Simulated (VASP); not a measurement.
VASP runs on LaScO₃ (space group Pnma) share one base input (PBE GGA, plane waves, VASP's PBE PAW potentials (set 64)) and change the settings named in each case.

KPOINTS:
```
K-points
0
Gamma
  4 3 4
```

INCAR:
```
SYSTEM=LaScO3
PREC=Accurate; ENCUT=400; LREAL=Auto
LASPH=.TRUE.
EDIFF=1E-6; NELM=100; ALGO=Normal
LMAXMIX=6
ISMEAR=0; SIGMA=0.01
GGA=PE
ISIF=2
LWAVE=.FALSE.; LCHARG=.FALSE.
```

POSCAR:
```
LaScO3
1
    5.6642450000     0.0000000000     0.0000000000
    0.0000000000     7.9078060000     0.0000000000
    0.0000000000     0.0000000000     5.5486190000
La Sc O
4 4 12
Direct
  0.9553800000   0.2500000000   0.0114600000
  0.0446200000   0.7500000000   0.9885400000
  0.5446200000   0.7500000000   0.5114600000
  0.4553800000   0.2500000000   0.4885400000
  0.5000000000   0.0000000000   0.0000000000
  0.0000000000   0.0000000000   0.5000000000
  0.0000000000   0.5000000000   0.5000000000
  0.5000000000   0.5000000000   0.0000000000
  0.5337700000   0.2500000000   0.8994800000
  0.4662300000   0.7500000000   0.1005200000
  0.9662300000   0.7500000000   0.3994800000
  0.0337700000   0.2500000000   0.6005200000
  0.2962800000   0.9464800000   0.7036200000
  0.7037200000   0.0535200000   0.2963800000
  0.2037200000   0.0535200000   0.2036200000
  0.7962800000   0.9464800000   0.7963800000
  0.7962800000   0.5535200000   0.7963800000
  0.2037200000   0.4464800000   0.2036200000
  0.7037200000   0.4464800000   0.2963800000
  0.2962800000   0.5535200000   0.7036200000
```

POTCAR, in this order: La Sc_sv O (PBE.64 set). Program: vasp_std.

| change | E(σ→0) (eV/atom) | pressure (GPa) |
|---|---|---|
| base run | -8.6925 | 11.99 |
| ENCUT = 160 | -8.8044 | -242.96 |
| ENCUT = 200 | -8.9251 | -137.02 |
| ENCUT = 240 | -8.9175 | -73.68 |
| ENCUT = 280 | -8.7653 | -33.39 |
| ENCUT = 320 | -8.7445 | (withheld) |
| ENCUT = 360 | -8.7067 | 5.01 |
| ENCUT = 460 | -8.6824 | 15.98 |
| ENCUT = 520 | -8.6807 | 16.72 |
| ENCUT = 600 | -8.6822 | 16.52 |
| ENCUT = 700 | -8.6846 | 16.47 |
| ENCUT = 800 | -8.6853 | 16.65 |
| IVDW = 10 | -9.4093 | 2.80 |

Q: Some entries are withheld; supply them.

A: 
- ENCUT = 320, pressure (GPa): -8.77

IVDW = 10 adds Grimme's D2 dispersion, whose fixed coefficients aren't suited to the cations of an ionic oxide, so its large shifts don't measure the real dispersion in LaScO₃. Energies of different potentials or functionals have different zeros.  The base run's pressure lies -4.66 GPa from that at 800 eV (Pulay error).

Left out are runs that ran out of time, are held back, or changed the cell or the kind of run, fixed moments of cells without a moment, rows past the twelfth, gaps on odd meshes, pressures of charged cells and columns that move by less than the noise.

The structure comes from a computed database's LaScO3 entry; how it stands against other phases isn't given here. The cell was not relaxed at this level, its lattice was scaled by up to 2.5 %.
